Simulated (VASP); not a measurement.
VASP runs on ZnCu (space group Pm-3m) share one base input (PBE GGA, plane waves, VASP's PBE PAW potentials (set 64)) and change the settings named in each case.

KPOINTS:
```
Automatic mesh
0
Gamma
11 11 11
0 0 0
```

### INCAR
```
! general
SYSTEM =ZnCu
PREC   =Accurate
ENCUT  =300   ! plane-wave cut-off (eV)
LREAL  =.FALSE.   ! projection in real space or not
LASPH  =.TRUE.   ! aspherical one-centre terms

! electronic loop
EDIFF  =1E-6   ! SCF stop (eV)
NELM   =100   ! most electronic steps
ALGO   =Normal
LMAXMIX=4

! smearing
ISMEAR =-1   ! Fermi-Dirac
SIGMA  =0.1   ! width (eV)

! functional
GGA    =PE

! ions
ISIF   =2

! output
LWAVE  =.FALSE.
LCHARG =.FALSE.
```

POSCAR:
```
ZnCu
1
    2.8562980000     0.0000000000     0.0000000000
    0.0000000000     2.8562980000     0.0000000000
    0.0000000000     0.0000000000     2.8562980000
Zn Cu
1 1
Direct
  0.5000000000   0.5000000000   0.5000000000
  0.0000000000   0.0000000000   0.0000000000
```

POTCAR, in this order: Zn Cu (PBE.64 set). Program: vasp_std.

```json
[
 {"change": "base run", "E(σ→0) (eV/atom)": "-2.4397", "pressure (GPa)": "15.56", "−TS (eV)": "-0.0130"},
 {"change": "ISPIN = 2, another spin-polarised start", "E(σ→0) (eV/atom)": "-2.4397", "pressure (GPa)": "15.63", "−TS (eV)": "-0.0130"},
 {"change": "ISPIN = 2, another spin-polarised start", "E(σ→0) (eV/atom)": "-2.4397", "pressure (GPa)": "15.24", "−TS (eV)": "-0.0130"},
 {"change": "ISPIN = 2, another spin-polarised start", "E(σ→0) (eV/atom)": "-2.4397", "pressure (GPa)": "15.15", "−TS (eV)": "-0.0130"},
 {"change": "ISPIN = 2, another spin-polarised start", "E(σ→0) (eV/atom)": "-2.4397", "pressure (GPa)": "15.13", "−TS (eV)": "-0.0130"},
 {"change": "GGA_COMPAT = .FALSE., LNONCOLLINEAR = .TRUE., another spin-polarised start, program vasp_ncl", "E(σ→0) (eV/atom)": "-2.4396", "pressure (GPa)": "15.52", "−TS (eV)": "-0.0130"},
 {"change": "ENCUT = 120", "E(σ→0) (eV/atom)": "73.8421", "pressure (GPa)": "-4794.58", "−TS (eV)": "-0.0303"},
 {"change": "ENCUT = 150", "E(σ→0) (eV/atom)": "15.2089", "pressure (GPa)": "-1540.52", "−TS (eV)": "-0.0142"},
 {"change": "ENCUT = 180", "E(σ→0) (eV/atom)": "0.8473", "pressure (GPa)": "-436.84", "−TS (eV)": "-0.0142"},
 {"change": "ENCUT = 210", "E(σ→0) (eV/atom)": "-1.7830", "pressure (GPa)": "-128.38", "−TS (eV)": "-0.0137"},
 {"change": "ENCUT = 240", "E(σ→0) (eV/atom)": "-2.3127", "pressure (GPa)": "[?]", "−TS (eV)": "-0.0130"},
 {"change": "ENCUT = 270", "E(σ→0) (eV/atom)": "-2.4172", "pressure (GPa)": "6.89", "−TS (eV)": "-0.0130"},
 {"change": "ENCUT = 345", "E(σ→0) (eV/atom)": "-2.4441", "pressure (GPa)": "17.05", "−TS (eV)": "-0.0130"}
]
```

Question: Fill in the missing entries.

Answer: 
- ENCUT = 240, pressure (GPa): -25.47

The four ISPIN = 2 rows start from moments of 0.05, 0.25, 1.0 and 1.5 μB on Cu, in that order, and none on Zn. They end at the same energy as the base run, so their spread in pressure is numerical scatter and no effect of magnetism.  The base run's pressure lies -1.49 GPa from that at 345 eV (Pulay error).

Left out are runs that ran out of time, are held back, or changed the cell or the kind of run, fixed moments of cells without a moment, rows past the twelfth, gaps on odd meshes, pressures of charged cells and columns that move by less than the noise.

The structure comes from a computed database's ZnCu entry; how it stands against other phases isn't given here. The cell was not relaxed at this level, its lattice was scaled by up to 2.5 %.
